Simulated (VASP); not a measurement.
# Ni3Pt with r2SCAN + rVV10: from relaxation to properties, part 6 of 15

Aim: relax Ni3Pt, then compute properties on the relaxed cell. The start is a computed cell from the Materials Project.

VASP 6.6.1, plane waves and PAW; the level of theory is named at each step.

So far, largest spin moment in the PAW sphere (μB): step 2 (magnetic order: ferromagnetic) 0.877; step 4 (magnetic order: antiferromagnetic, q = (0, 0, 1/2)) 0.736; step 5 (magnetic order: antiferromagnetic, q = (1/2, 1/2, 1/2)) 0.583.

## 6. Magnetic order: antiferromagnetic, q = (1/2, 1/2, 0)

Level of this step: r2SCAN with rVV10, spin-polarised from an antiferromagnetic start; plane waves and PAW (Ni, Pt) (VASP).

Next, a pattern with opposite moments, which needs a doubled cell; q is given in the reciprocal vectors of the primitive cell.

INCAR

```
SYSTEM = Ni3Pt
PREC = Accurate
ENCUT = 400
EDIFF = 1E-06
NELM = 100
ISMEAR = 1
SIGMA = 0.2
LREAL = .FALSE.
ALGO = Normal
METAGGA = R2SCAN
LUSE_VDW = .TRUE.
IVDW_NL = 2
BPARAM = 11.95
CPARAM = 0.0093
LASPH = .TRUE.
NBANDS = 53
ISPIN = 2
MAGMOM = 1 -1 1 -1 1 -1 0 0
LMAXMIX = 4
LORBIT = 11
LWAVE = .FALSE.
LCHARG = .FALSE.
KPAR = 8
ISIF = 2
```

POSCAR

```
Ni3Pt
1.0
    7.2491335800      0.0000000000      0.0000000000
    3.6245667900      3.6245667900      0.0000000000
    0.0000000000      0.0000000000      3.6245667900
Ni Pt
6 2
Direct
    0.2500000000      0.0000000000      0.5000000000
    0.7500000000      0.0000000000      0.5000000000
    0.7500000000      0.5000000000      0.5000000000
    0.2500000000      0.5000000000      0.5000000000
    0.0000000000      0.5000000000      0.0000000000
    0.5000000000      0.5000000000      0.0000000000
    0.0000000000      0.0000000000      0.0000000000
    0.5000000000      0.0000000000      0.0000000000
```

KPOINTS

```
Automatic mesh
0
Gamma
6 6 6
0 0 0
```

Potentials, in the order of the species: Ni and Pt (PBE family, release 64).

Run with:

```
> mpirun -np 8 vasp_std
```

Output:

```text
[... set-up lines as in an earlier step ...]
 entering main loop
       N       E                     dE             d eps       ncg     rms          rms(c)
Total rVV10 correction in eV:      1.9268563    91.9653268
Total rVV10 correction in eV:      1.9268563    91.9653268
Total rVV10 correction in eV:      1.9268563    91.9653268
Total rVV10 correction in eV:      1.9268563    91.9653268
Total rVV10 correction in eV:      1.9268563    91.9653268
Total rVV10 correction in eV:      1.9268563    91.9653268
Total rVV10 correction in eV:      1.9268563    91.9653268
Total rVV10 correction in eV:      1.9268563    91.9653268
DAV:   1     0.481854000389E+03    0.48185E+03   -0.30273E+04 13656   0.174E+03
DAV:   2    -0.125421990315E+03   -0.60728E+03   -0.56435E+03 13628   0.396E+02
DAV:   3    -0.191314684140E+03   -0.65893E+02   -0.57680E+02 14286   0.151E+02
DAV:   4    -0.193483512803E+03   -0.21688E+01   -0.21363E+01 14774   0.295E+01
DAV:   5    -0.193529866666E+03   -0.46354E-01   -0.46340E-01 18148   0.333E+00    0.322E+01
Total rVV10 correction in eV:      1.7591228    91.9653265
Total rVV10 correction in eV:      1.7591228    91.9653265
Total rVV10 correction in eV:      1.7591228    91.9653265
Total rVV10 correction in eV:      1.7591228    91.9653265
Total rVV10 correction in eV:      1.7591228    91.9653265
Total rVV10 correction in eV:      1.7591228    91.9653265
Total rVV10 correction in eV:      1.7591228    91.9653265
Total rVV10 correction in eV:      1.7591228    91.9653265
DAV:   6    -0.181143705211E+03    0.12386E+02   -0.88012E+01 14339   0.123E+02    0.341E+01
Total rVV10 correction in eV:      1.7952820    91.9653267
Total rVV10 correction in eV:      1.7952820    91.9653267
Total rVV10 correction in eV:      1.7952820    91.9653267
Total rVV10 correction in eV:      1.7952820    91.9653267
Total rVV10 correction in eV:      1.7952820    91.9653267
Total rVV10 correction in eV:      1.7952820    91.9653267
Total rVV10 correction in eV:      1.7952820    91.9653267
Total rVV10 correction in eV:      1.7952820    91.9653267
DAV:   7    -0.173372059956E+03    0.77716E+01   -0.28143E+01 16552   0.953E+01    0.112E+01
Total rVV10 correction in eV:      1.7926710    91.9653265
Total rVV10 correction in eV:      1.7926710    91.9653265
Total rVV10 correction in eV:      1.7926710    91.9653265
Total rVV10 correction in eV:      1.7926710    91.9653265
Total rVV10 correction in eV:      1.7926710    91.9653265
Total rVV10 correction in eV:      1.7926710    91.9653265
Total rVV10 correction in eV:      1.7926710    91.9653265
Total rVV10 correction in eV:      1.7926710    91.9653265
DAV:   8    -0.173440436148E+03   -0.68376E-01   -0.29986E+00 20061   0.242E+01    0.996E+00
Total rVV10 correction in eV:      1.7920498    91.9653265
Total rVV10 correction in eV:      1.7920498    91.9653265
Total rVV10 correction in eV:      1.7920498    91.9653265
Total rVV10 correction in eV:      1.7920498    91.9653265
Total rVV10 correction in eV:      1.7920498    91.9653265
Total rVV10 correction in eV:      1.7920498    91.9653265
Total rVV10 correction in eV:      1.7920498    91.9653265
Total rVV10 correction in eV:      1.7920498    91.9653265
DAV:   9    -0.173321612838E+03    0.11882E+00   -0.19315E+00 16797   0.338E+01    0.870E+00
Total rVV10 correction in eV:      1.7874439    91.9653265
Total rVV10 correction in eV:      1.7874439    91.9653265
Total rVV10 correction in eV:      1.7874439    91.9653265
Total rVV10 correction in eV:      1.7874439    91.9653265
Total rVV10 correction in eV:      1.7874439    91.9653265
Total rVV10 correction in eV:      1.7874439    91.9653265
Total rVV10 correction in eV:      1.7874439    91.9653265
Total rVV10 correction in eV:      1.7874439    91.9653265
DAV:  10    -0.173082295720E+03    0.23932E+00   -0.94532E-01 19694   0.162E+01    0.197E+00
Total rVV10 correction in eV:      1.7848523    91.9653265
Total rVV10 correction in eV:      1.7848523    91.9653265
Total rVV10 correction in eV:      1.7848523    91.9653265
Total rVV10 correction in eV:      1.7848523    91.9653265
Total rVV10 correction in eV:      1.7848523    91.9653265
Total rVV10 correction in eV:      1.7848523    91.9653265
Total rVV10 correction in eV:      1.7848523    91.9653265
Total rVV10 correction in eV:      1.7848523    91.9653265
DAV:  11    -0.173079929789E+03    0.23659E-02   -0.13451E-01 14948   0.417E+00    0.160E+00
Total rVV10 correction in eV:      1.7825072    91.9653265
Total rVV10 correction in eV:      1.7825072    91.9653265
Total rVV10 correction in eV:      1.7825072    91.9653265
Total rVV10 correction in eV:      1.7825072    91.9653265
Total rVV10 correction in eV:      1.7825072    91.9653265
Total rVV10 correction in eV:      1.7825072    91.9653265
Total rVV10 correction in eV:      1.7825072    91.9653265
Total rVV10 correction in eV:      1.7825072    91.9653265
DAV:  12    -0.173082394862E+03   -0.24651E-02   -0.20977E-02 18543   0.168E+00    0.128E+00
Total rVV10 correction in eV:      1.7803650    91.9653265
Total rVV10 correction in eV:      1.7803650    91.9653265
Total rVV10 correction in eV:      1.7803650    91.9653265
Total rVV10 correction in eV:      1.7803650    91.9653265
Total rVV10 correction in eV:      1.7803650    91.9653265
Total rVV10 correction in eV:      1.7803650    91.9653265
Total rVV10 correction in eV:      1.7803650    91.9653265
Total rVV10 correction in eV:      1.7803650    91.9653265
DAV:  13    -0.173093611244E+03   -0.11216E-01   -0.20956E-02 19152   0.365E+00    0.725E-01
Total rVV10 correction in eV:      1.7794610    91.9653265
Total rVV10 correction in eV:      1.7794610    91.9653265
Total rVV10 correction in eV:      1.7794610    91.9653265
Total rVV10 correction in eV:      1.7794610    91.9653265
Total rVV10 correction in eV:      1.7794610    91.9653265
Total rVV10 correction in eV:      1.7794610    91.9653265
Total rVV10 correction in eV:      1.7794610    91.9653265
Total rVV10 correction in eV:      1.7794610    91.9653265
DAV:  14    -0.173097403041E+03   -0.37918E-02   -0.17824E-02 22749   0.215E+00    0.369E-01
Total rVV10 correction in eV:      1.7797409    91.9653265
Total rVV10 correction in eV:      1.7797409    91.9653265
Total rVV10 correction in eV:      1.7797409    91.9653265
Total rVV10 correction in eV:      1.7797409    91.9653265
Total rVV10 correction in eV:      1.7797409    91.9653265
Total rVV10 correction in eV:      1.7797409    91.9653265
Total rVV10 correction in eV:      1.7797409    91.9653265
Total rVV10 correction in eV:      1.7797409    91.9653265
DAV:  15    -0.173098633058E+03   -0.12300E-02   -0.51296E-03 18346   0.747E-01    0.217E-01
Total rVV10 correction in eV:      1.7795619    91.9653265
Total rVV10 correction in eV:      1.7795619    91.9653265
Total rVV10 correction in eV:      1.7795619    91.9653265
Total rVV10 correction in eV:      1.7795619    91.9653265
Total rVV10 correction in eV:      1.7795619    91.9653265
Total rVV10 correction in eV:      1.7795619    91.9653265
Total rVV10 correction in eV:      1.7795619    91.9653265
Total rVV10 correction in eV:      1.7795619    91.9653265
DAV:  16    -0.173099462938E+03   -0.82988E-03   -0.21440E-03 24111   0.801E-01    0.123E-01
Total rVV10 correction in eV:      1.7795894    91.9653265
Total rVV10 correction in eV:      1.7795894    91.9653265
Total rVV10 correction in eV:      1.7795894    91.9653265
Total rVV10 correction in eV:      1.7795894    91.9653265
Total rVV10 correction in eV:      1.7795894    91.9653265
Total rVV10 correction in eV:      1.7795894    91.9653265
Total rVV10 correction in eV:      1.7795894    91.9653265
Total rVV10 correction in eV:      1.7795894    91.9653265
DAV:  17    -0.173099699938E+03   -0.23700E-03   -0.73435E-04 20007   0.310E-01    0.773E-02
Total rVV10 correction in eV:      1.7795258    91.9653265
Total rVV10 correction in eV:      1.7795258    91.9653265
Total rVV10 correction in eV:      1.7795258    91.9653265
Total rVV10 correction in eV:      1.7795258    91.9653265
Total rVV10 correction in eV:      1.7795258    91.9653265
Total rVV10 correction in eV:      1.7795258    91.9653265
Total rVV10 correction in eV:      1.7795258    91.9653265
Total rVV10 correction in eV:      1.7795258    91.9653265
DAV:  18    -0.173099786452E+03   -0.86514E-04   -0.20578E-04 21454   0.227E-01    0.499E-02
Total rVV10 correction in eV:      1.7795363    91.9653265
Total rVV10 correction in eV:      1.7795363    91.9653265
Total rVV10 correction in eV:      1.7795363    91.9653265
Total rVV10 correction in eV:      1.7795363    91.9653265
Total rVV10 correction in eV:      1.7795363    91.9653265
Total rVV10 correction in eV:      1.7795363    91.9653265
Total rVV10 correction in eV:      1.7795363    91.9653265
Total rVV10 correction in eV:      1.7795363    91.9653265
DAV:  19    -0.173099835233E+03   -0.48781E-04   -0.16708E-04 23925   0.230E-01    0.305E-02
Total rVV10 correction in eV:      1.7795460    91.9653265
Total rVV10 correction in eV:      1.7795460    91.9653265
Total rVV10 correction in eV:      1.7795460    91.9653265
Total rVV10 correction in eV:      1.7795460    91.9653265
Total rVV10 correction in eV:      1.7795460    91.9653265
Total rVV10 correction in eV:      1.7795460    91.9653265
Total rVV10 correction in eV:      1.7795460    91.9653265
Total rVV10 correction in eV:      1.7795460    91.9653265
DAV:  20    -0.173099854473E+03   -0.19239E-04   -0.70727E-05 21100   0.105E-01    0.242E-02
Total rVV10 correction in eV:      1.7795415    91.9653265
Total rVV10 correction in eV:      1.7795415    91.9653265
Total rVV10 correction in eV:      1.7795415    91.9653265
Total rVV10 correction in eV:      1.7795415    91.9653265
Total rVV10 correction in eV:      1.7795415    91.9653265
Total rVV10 correction in eV:      1.7795415    91.9653265
Total rVV10 correction in eV:      1.7795415    91.9653265
Total rVV10 correction in eV:      1.7795415    91.9653265
DAV:  21    -0.173099867915E+03   -0.13442E-04   -0.28795E-05 19107   0.100E-01    0.221E-02
Total rVV10 correction in eV:      1.7795303    91.9653265
Total rVV10 correction in eV:      1.7795303    91.9653265
Total rVV10 correction in eV:      1.7795303    91.9653265
Total rVV10 correction in eV:      1.7795303    91.9653265
Total rVV10 correction in eV:      1.7795303    91.9653265
Total rVV10 correction in eV:      1.7795303    91.9653265
Total rVV10 correction in eV:      1.7795303    91.9653265
Total rVV10 correction in eV:      1.7795303    91.9653265
DAV:  22    -0.173099873806E+03   -0.58914E-05   -0.40444E-05 22528   0.115E-01    0.142E-02
Total rVV10 correction in eV:      1.7795232    91.9653265
Total rVV10 correction in eV:      1.7795232    91.9653265
Total rVV10 correction in eV:      1.7795232    91.9653265
Total rVV10 correction in eV:      1.7795232    91.9653265
Total rVV10 correction in eV:      1.7795232    91.9653265
Total rVV10 correction in eV:      1.7795232    91.9653265
Total rVV10 correction in eV:      1.7795232    91.9653265
Total rVV10 correction in eV:      1.7795232    91.9653265
DAV:  23    -0.173099877663E+03   -0.38573E-05   -0.19121E-05 20693   0.588E-02    0.117E-02
Total rVV10 correction in eV:      1.7795195    91.9653265
Total rVV10 correction in eV:      1.7795195    91.9653265
Total rVV10 correction in eV:      1.7795195    91.9653265
Total rVV10 correction in eV:      1.7795195    91.9653265
Total rVV10 correction in eV:      1.7795195    91.9653265
Total rVV10 correction in eV:      1.7795195    91.9653265
Total rVV10 correction in eV:      1.7795195    91.9653265
Total rVV10 correction in eV:      1.7795195    91.9653265
DAV:  24    -0.173099880107E+03   -0.24436E-05   -0.73531E-06 12639   0.578E-02    0.824E-03
Total rVV10 correction in eV:      1.7795216    91.9653265
Total rVV10 correction in eV:      1.7795216    91.9653265
Total rVV10 correction in eV:      1.7795216    91.9653265
Total rVV10 correction in eV:      1.7795216    91.9653265
Total rVV10 correction in eV:      1.7795216    91.9653265
Total rVV10 correction in eV:      1.7795216    91.9653265
Total rVV10 correction in eV:      1.7795216    91.9653265
Total rVV10 correction in eV:      1.7795216    91.9653265
DAV:  25    -0.173099880102E+03    0.54761E-08   -0.77740E-06 16249   0.460E-02
Total rVV10 correction in eV:      1.7795257    91.9653265
Total rVV10 correction in eV:      1.7795257    91.9653265
Total rVV10 correction in eV:      1.7795257    91.9653265
Total rVV10 correction in eV:      1.7795257    91.9653265
Total rVV10 correction in eV:      1.7795257    91.9653265
Total rVV10 correction in eV:      1.7795257    91.9653265
Total rVV10 correction in eV:      1.7795257    91.9653265
Total rVV10 correction in eV:      1.7795257    91.9653265
Total rVV10 correction in eV:      1.7795214    91.9653265
Total rVV10 correction in eV:      1.7795214    91.9653265
Total rVV10 correction in eV:      1.7795214    91.9653265
Total rVV10 correction in eV:      1.7795214    91.9653265
Total rVV10 correction in eV:      1.7795214    91.9653265
Total rVV10 correction in eV:      1.7795214    91.9653265
Total rVV10 correction in eV:      1.7795214    91.9653265
Total rVV10 correction in eV:      1.7795214    91.9653265
   1 F= -.17309988E+03 E0= -.17310069E+03  d E =0.243464E-02  mag=    -0.0000
```

It took 17 min on 8 MPI ranks of AMD EPYC 7R43, shared host; peak memory 5 GiB.

From OUTCAR (step 6):

```text
   k-points           NKPTS =     64   k-points in BZ     NKDIM =     64   number of bands    NBANDS=     53

   ENCUT  =  400.0 eV  29.40 Ry    5.42 a.u.  11.82  8.36  5.91*2*pi/ulx,y,z

   NELECT =      80.0000    total number of electrons

 E-fermi :   9.8087

 spin component 1
 k-point     1 :       0.0000    0.0000    0.0000
  band No.  band energies     occupation
    ...
     33       9.2215      1.00013
     34       9.4910      1.02361
     35       9.7256      0.82036
     36       9.7641      0.68349
     37       9.7948      0.55869
     38       9.8225      0.44162
     39      10.3059     -0.00123
     40      10.3545     -0.00039
     41      10.5398     -0.00000
     42      10.7679     -0.00000
    ...

 k-point     2 :       0.1667    0.0000    0.0000
  band No.  band energies     occupation
    ...
     35       9.5050      1.02681
     36       9.6408      0.99949
     37       9.6918      0.91304
     38       9.7027      0.88616
     39       9.7999      0.53723
     40      10.2916     -0.00168
     41      10.2977     -0.00148
     42      10.3169     -0.00096
     43      10.8484     -0.00000
     44      11.7530     -0.00000
    ...

  Total       -2.0883838     -2.0883838     -1.8460417      0.0747191      0.0000000      0.0000000
  in kB      -35.1335937    -35.1335937    -31.0565896      1.2570252      0.0000000      0.0000000
  external PRESSURE =     -33.7745923 kB  Pullay stress =       0.0000000 kB

 POSITION                                       TOTAL-FORCE (eV/Angst)
 -----------------------------------------------------------------------------------
      1.81228      0.00000      1.81228         0.024521      0.045061      0.000000
      5.43685      0.00000      1.81228         0.024521      0.045061      0.000000
      7.24913      1.81228      1.81228         0.045061      0.024521     -0.000000
      3.62457      1.81228      1.81228         0.045061      0.024521     -0.000000
      1.81228      1.81228      0.00000        -0.033208     -0.033208      0.000000
      5.43685      1.81228      0.00000        -0.033208     -0.033208      0.000000
      0.00000      0.00000      0.00000        -0.036375     -0.036375      0.000000
      3.62457      0.00000      0.00000        -0.036375     -0.036375      0.000000
 -----------------------------------------------------------------------------------
    total drift:                               -0.000206     -0.000250     -0.000000

  FREE ENERGIE OF THE ION-ELECTRON SYSTEM (eV)
  ---------------------------------------------------
  free  energy   TOTEN  =      -173.0998801015 eV

  energy  without entropy=     -173.1023147417  energy(sigma->0) =     -173.10069165

 magnetization (x)
# of ion       s       p       d       tot
------------------------------------------
    1        0.005  -0.003   0.705   0.708
    2       -0.005   0.003  -0.705  -0.708
    3        0.005  -0.003   0.705   0.708
    4       -0.005   0.003  -0.705  -0.708
    5        0.000   0.001   0.294   0.296
    6       -0.000  -0.001  -0.294  -0.296
    7       -0.000   0.001  -0.007  -0.006
    8        0.000  -0.001   0.007   0.006
--------------------------------------------------
tot          0.000   0.000   0.000   0.000

[... 1 part as in an earlier step ...]

[... 14 further parts left out ...]
```

At this level the cell is under a tension of 3.4 GPa, so at these settings it is away from equilibrium.

Numbers from this step:

```
SCF cycles              : 25
irreducible k-points    : 64
symmetry operations     : 4
free energy (TOTEN)     : -173.0999 eV
energy at zero smearing : -173.1007 eV
Fermi energy            : 9.809 eV
pressure                : -3.377 GPa
```

Spin moment in the PAW sphere by atom:

| atom | spin moment in the PAW sphere (μB) |
| --- | --- |
| Ni1 | 0.708 |
| Ni2 | -0.708 |
| Ni3 | 0.708 |
| Ni4 | -0.708 |
| Ni5 | 0.296 |
| Ni6 | -0.296 |
| Pt7 | -0.006 |
| Pt8 | 0.006 |

The energy lies +70.1 meV an atom from the first pattern. The run ends antiferromagnetic with a largest moment of 0.71 μB, and the mesh shows no gap.

## 7. The orders side by side

This step: collinear orders at r2SCAN; plane waves and PAW (VASP 6.6.1).

Derived from the runs above.

Patterns, by row:

| start | atoms | energy less that of the first (meV/atom) | largest site moment (μB) | end state |
| --- | --- | --- | --- | --- |
| ferromagnetic | 4 | 0 | 0.88 | ferromagnetic |
| antiferromagnetic within the cell | 4 | 0 | 0.88 | ferromagnetic |
| antiferromagnetic, q = (0, 0, 1/2) | 8 | 62.9 | 0.74 | antiferromagnetic |
| antiferromagnetic, q = (1/2, 1/2, 1/2) | 8 | 61.4 | 0.58 | antiferromagnetic |
| antiferromagnetic, q = (1/2, 1/2, 0) | 8 | 70.1 | 0.71 | antiferromagnetic |

The session goes on in the lowest magnetic state found: ferromagnetic. The next one lies 61.4 meV an atom higher.

(Continued in part 7 of 15.)

[Lines on the potential files, build, host, timing and source positions are cut from VASP's logs without a mark.]

[Logs are printed without paths, hosts, clocks, repeated set-up lines and the standing remarks that a program may print on its own settings, such as how far it seeks lower states.]

[Hosts, paths, dates, database ids (printed as entryN), source tags and the programs' standing remarks are cut or masked in the printed files.]

[A measured line is paired with the nearest computed mode of its activity, which favours agreement.]

[In band tables of VASP the shares of atoms and orbitals are scaled to a sum of 1 inside the atoms' spheres.]
